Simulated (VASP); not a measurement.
Computed with PBEsol GGA, VASP's PBE PAW potentials (set 64) (plane waves; VASP).

The input files of a VASP run:

**INCAR**
```
LMAXMIX = 6
SIGMA = 0.05   # width (eV)
LREAL = .FALSE.
EDIFF = 1E-7
NELM = 100   # most electronic steps
ICHARG = 11
ENCUT = 520   # plane-wave cut-off (eV)
SYSTEM = TaN
LORBIT = 11
ISMEAR = 0
GGA = PS   # PBEsol
LCHARG = .FALSE.
LASPH = .TRUE.   # aspherical one-centre terms
ALGO = Normal   # blocked Davidson
LWAVE = .FALSE.
PREC = Accurate
```

File KPOINTS:
```
k-points along high-symmetry lines
15
Line-mode
Reciprocal
  0.000000   0.000000   0.000000 ! GAMMA
  0.000000   0.500000   0.000000 ! X

  0.000000   0.500000   0.000000 ! X
  0.500000   0.500000   0.000000 ! M

  0.500000   0.500000   0.000000 ! M
  0.000000   0.000000   0.000000 ! GAMMA

  0.000000   0.000000   0.000000 ! GAMMA
  0.500000   0.500000   0.500000 ! R

  0.500000   0.500000   0.500000 ! R
  0.000000   0.500000   0.000000 ! X

  0.500000   0.500000   0.500000 ! R
  0.500000   0.500000   0.000000 ! M
```

**POSCAR**
```
TaN
1
    2.7259562151     0.0000000000    -0.0000000000
    0.0000000000     2.7259562151    -0.0000000000
    0.0000000000     0.0000000000     2.7259562151
Ta N
1 1
Direct
  0.0000000000   0.0000000000   0.0000000000
  0.5000000000   0.5000000000   0.5000000000
```

POTCAR, in this order: Ta_pv N (PBE.64 set). Program: vasp_std. Read from the step before: CHGCAR.

The run wrote:

File OSZICAR:
```
       N       E                     dE             d eps       ncg     rms          rms(c)
DAV:   1     0.920992429447E+02    0.92099E+02   -0.91685E+03  2160   0.140E+03
DAV:   2    -0.203677391068E+02   -0.11247E+03   -0.10594E+03  2524   0.335E+02
DAV:   3    -0.236436904374E+02   -0.32760E+01   -0.32056E+01  2616   0.541E+01
DAV:   4    -0.236893748237E+02   -0.45684E-01   -0.45544E-01  2428   0.559E+00
DAV:   5    -0.236899770408E+02   -0.60222E-03   -0.60206E-03  2628   0.499E-01
DAV:   6    -0.236899911307E+02   -0.14090E-04   -0.14089E-04  2508   0.608E-02
DAV:   7    -0.236899914445E+02   -0.31373E-06   -0.31491E-06  2656   0.781E-03
DAV:   8    -0.236899914550E+02   -0.10584E-07   -0.10818E-07  1948   0.123E-03
   1 F= -.23689991E+02 E0= -.23689768E+02  d E =-.446698E-03
```

OUTCAR:
```
 val. band max:        9.1093862273   @ k =   0.2500   0.2500   0.2500

 cond. band min:       9.1911710110   @ k =   0.5000   0.5000   0.2500



 k-point     1 :       0.0000    0.0000    0.0000
  band No.  band energies     occupation
      1     -25.6801      2.00000
      2     -25.6801      2.00000
      3     -25.6801      2.00000
      4      -9.0541      2.00000
      5       4.4719      2.00000
      6       4.4719      2.00000
      7       6.6902      2.00000
      8       6.6902      2.00000
      9       6.6902      2.00000
     10      11.9611      0.00000
     11      13.4118      0.00000
     12      13.4119      0.00000

 k-point     2 :       0.0000    0.0357    0.0000
  band No.  band energies     occupation
      1     -25.6992      2.00000
      2     -25.6784      2.00000
      3     -25.6784      2.00000
      4      -9.0259      2.00000
      5       4.4430      2.00000
      6       4.4851      2.00000
      7       6.6612      2.00000
      8       6.6612      2.00000
      9       6.6792      2.00000
     10      12.0548      0.00000
     11      13.4203      0.00000
     12      13.4270      0.00000

 k-point     3 :       0.0000    0.0714    0.0000
  band No.  band energies     occupation
      1     -25.7555      2.00000
      2     -25.6734      2.00000
      3     -25.6734      2.00000
      4      -8.9424      2.00000
      5       4.3297      2.00000
      6       4.5243      2.00000
      7       6.5762      2.00000
      8       6.5762      2.00000
      9       6.6924      2.00000
     10      12.3155      0.00000
     11      13.4401      0.00000
     12      13.4718      0.00000

 k-point     4 :       0.0000    0.1071    0.0000
  band No.  band energies     occupation
      1     -25.8450      2.00000
      2     -25.6655      2.00000
      3     -25.6655      2.00000
      4      -8.8065      2.00000
      5       4.0821      2.00000
      6       4.5885      2.00000
      7       6.4417      2.00000
...
```

The density is held fixed in this step, so its total energy and stress have no physical meaning. TaN is a metal in this structure: the two band edges at the top of OUTCAR are only the highest filled and lowest empty levels among the sampled k-points, and the space between them is no band gap, since band 9 crosses the Fermi level. Unless said otherwise, spin-orbit coupling is left out, though it shifts the bands of the heavy elements here.

The structure was generated: TaN was put into the CsCl type type (Pm-3m), which need not be its known phase. It was relaxed first, which changed the volume by -34 %.
